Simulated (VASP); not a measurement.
Method: vdW-DF-cx, VASP's PBE PAW potentials (set 64) (plane waves; VASP).

The input files of a VASP run:

**INCAR**
```
# general
SYSTEM   = NbN
PREC     = Accurate
ENCUT    = 520
LREAL    = F
LASPH    = T   # aspherical one-centre terms

# electronic loop
EDIFF    = 1E-6
NELM     = 100   # most electronic steps
ALGO     = Normal
LMAXMIX  = 4

# smearing
ISMEAR   = 1   # Methfessel-Paxton
SIGMA    = 0.1   # width (eV)

# functional
GGA      = CX
LUSE_VDW = T
AGGAC    = 0.0

# ions
IBRION   = 2   # conjugate gradients
NSW      = 60   # most ionic steps
ISIF     = 3   # ions, shape and volume
EDIFFG   = -0.01   # ionic stop

# output
LWAVE    = F
LCHARG   = F
```

### KPOINTS
```
Automatic mesh
0
Gamma
13 13 13
0 0 0
```

POSCAR:
```
NbN
1
    0.0000000000     2.1950000000     2.1950000000
    2.1950000000     0.0000000000     2.1950000000
    2.1950000000     2.1950000000     0.0000000000
Nb N
1 1
Direct
  0.0000000000   0.0000000000   0.0000000000
  0.5000000000   0.5000000000   0.5000000000
```

POTCAR, in this order: Nb_sv N (PBE.64 set). Program: vasp_std.

The run wrote:

File OSZICAR:
```
       N       E                     dE             d eps       ncg     rms          rms(c)
DAV:   1     0.169844542808E+03    0.16984E+03   -0.10506E+04  2184   0.146E+03
DAV:   2    -0.107939877414E+02   -0.18064E+03   -0.17423E+03  2539   0.501E+02
DAV:   3    -0.199225869553E+02   -0.91286E+01   -0.86417E+01  3107   0.956E+01
DAV:   4    -0.204454171450E+02   -0.52283E+00   -0.52128E+00  3244   0.226E+01
DAV:   5    -0.204631136320E+02   -0.17696E-01   -0.17688E-01  3248   0.324E+00    0.128E+01
DAV:   6    -0.172894908244E+02    0.31736E+01   -0.15023E+01  3533   0.377E+01    0.460E+00
DAV:   7    -0.171520468014E+02    0.13744E+00   -0.77679E-01  3087   0.986E+00    0.277E+00
DAV:   8    -0.171367135548E+02    0.15333E-01   -0.18037E-01  2967   0.454E+00    0.787E-01
DAV:   9    -0.171333990226E+02    0.33145E-02   -0.33833E-02  3069   0.188E+00    0.440E-01
DAV:  10    -0.171334783929E+02   -0.79370E-04   -0.19814E-03  3018   0.578E-01    0.146E-01
DAV:  11    -0.171333805771E+02    0.97816E-04   -0.63986E-04  2811   0.250E-01    0.393E-02
DAV:  12    -0.171333788274E+02    0.17497E-05   -0.37338E-05  2919   0.721E-02    0.822E-03
DAV:  13    -0.171333789761E+02   -0.14862E-06   -0.25676E-06  2499   0.226E-02
   1 F= -.17133379E+02 E0= -.17133576E+02  d E =-.171334E+02
       N       E                     dE             d eps       ncg     rms          rms(c)
DAV:   1    -0.171339786480E+02   -0.59982E-03   -0.23131E-02  2294   0.225E+00    0.209E-01
DAV:   2    -0.171334242324E+02    0.55442E-03   -0.16501E-03  2743   0.594E-01    0.776E-02
DAV:   3    -0.171333054484E+02    0.11878E-03   -0.65820E-04  3822   0.270E-01    0.326E-02
DAV:   4    -0.171333172667E+02   -0.11818E-04   -0.17013E-05  2916   0.417E-02    0.191E-02
DAV:   5    -0.171333299468E+02   -0.12680E-04   -0.25051E-05  3695   0.274E-02    0.618E-03
DAV:   6    -0.171333310837E+02   -0.11369E-05   -0.94328E-07  1385   0.158E-02    0.522E-03
DAV:   7    -0.171333315164E+02   -0.43265E-06   -0.47354E-07  1195   0.865E-03
   2 F= -.17133332E+02 E0= -.17133526E+02  d E =0.474597E-04
       N       E                     dE             d eps       ncg     rms          rms(c)
DAV:   1    -0.171337041272E+02   -0.37304E-03   -0.11116E-02  2289   0.156E+00    0.144E-01
DAV:   2    -0.171334390479E+02    0.26508E-03   -0.79715E-04  2761   0.412E-01    0.541E-02
DAV:   3    -0.171333813180E+02    0.57730E-04   -0.31578E-04  3975   0.187E-01    0.226E-02
DAV:   4    -0.171333852567E+02   -0.39387E-05   -0.82501E-06  2784   0.288E-02    0.133E-02
DAV:   5    -0.171333885416E+02   -0.32849E-05   -0.11809E-05  3570   0.184E-02    0.430E-03
DAV:   6    -0.171333886416E+02   -0.99966E-07   -0.44443E-07  1162   0.108E-02
   3 F= -.17133389E+02 E0= -.17133585E+02  d E =-.966553E-05
```

**OUTCAR**
```
------------------------ aborting loop because EDIFF is reached ----------------------------------------
  FORCE on cell =-STRESS in cart. coord.  units (eV):
  Direction    XX          YY          ZZ          XY          YZ          ZX
  --------------------------------------------------------------------------------------
  Total        0.0017266      0.0017266      0.0017266      0.0000000      0.0000000      0.0000000
  in kB        0.1308773      0.1308773      0.1308773      0.0000000      0.0000000      0.0000000
  external PRESSURE =       0.1308773 kB  Pullay stress =       0.0000000 kB
  volume of cell :       21.14
      direct lattice vectors                 reciprocal lattice vectors
     0.000000000  2.194489824  2.194489824    -0.227843390  0.227843390  0.227843390
     2.194489824  0.000000000  2.194489824     0.227843390 -0.227843390  0.227843390
     2.194489824  2.194489824  0.000000000     0.227843390  0.227843390 -0.227843390
  FREE ENERGIE OF THE ION-ELECTRON SYSTEM (eV)
  ---------------------------------------------------
  free  energy   TOTEN  =       -17.1333886416 eV

  energy  without entropy=      -17.1339764718  energy(sigma->0) =      -17.13358458

 reached required accuracy - stopping structural energy minimisation
```
(Selected blocks of OUTCAR.)

### CONTCAR
```
NbN
   1.00000000000000
     0.0000000000000000    2.1944898244413036    2.1944898244413036
     2.1944898244413036    0.0000000000000000    2.1944898244413036
     2.1944898244413036    2.1944898244413036    0.0000000000000000
  Nb              N
     1     1
Direct
     0.0000000000000000    0.0000000000000000    0.0000000000000000
     0.5000000000000000    0.5000000000000000    0.5000000000000000
```

OUTCAR:
```
 val. band max:       13.9351225130   @ k =  -0.3077   0.0769   0.0000

 cond. band min:      13.9786530241   @ k =  -0.3077   0.0769   0.0000


 Fermi energy:        13.9773332051

 k-point     1 :       0.0000    0.0000    0.0000
  band No.  band energies     occupation
      1     -42.3823      2.00000
      2     -18.0630      2.00000
      3     -18.0630      2.00000
      4     -18.0630      2.00000
      5      -3.6445      2.00000
      6      10.6102      2.00000
      7      10.6102      2.00000
      8      10.6102      2.00000
      9      11.9093      2.00000
     10      11.9093      2.00000
     11      11.9093      2.00000
     12      13.8050      2.03511
     13      13.8050      2.03511

 k-point     2 :       0.0769    0.0000    0.0000
  band No.  band energies     occupation
      1     -42.3744      2.00000
      2     -18.1301      2.00000
      3     -18.0685      2.00000
      4     -18.0685      2.00000
      5      -3.5136      2.00000
      6       9.9311      2.00000
      7      10.0863      2.00000
      8      10.0863      2.00000
      9      12.1249      2.00000
     10      12.1249      2.00000
     11      12.2687      2.00000
     12      14.4016     -0.00000
     13      14.4016     -0.00000

 k-point     3 :       0.1538    0.0000    0.0000
  band No.  band energies     occupation
      1     -42.3526      2.00000
      2     -18.3116      2.00000
      3     -18.0837      2.00000
      4     -18.0837      2.00000
      5      -3.1465      2.00000
      6       8.7085      2.00000
      7       9.1661      2.00000
      8       9.1661      2.00000
      9      12.5904      2.00000
     10      12.5904      2.00000
     11      12.7517      2.00000
     12      15.6932     -0.00000
     13      15.6932     -0.00000

 k-point     4 :       0.2308    0.0000    0.0000
  band No.  band energies     occupation
      1     -42.3217      2.00000
      2     -18.5584      2.00000
      3     -18.1049      2.00000
...
```

The compound is NbN in the rock salt structure, the cubic δ form, which competes with hexagonal ones. This run relaxes it. Symmetry was kept, so distortions that lower it aren't found. VASP warned that the highest band is occupied, so more bands are needed.
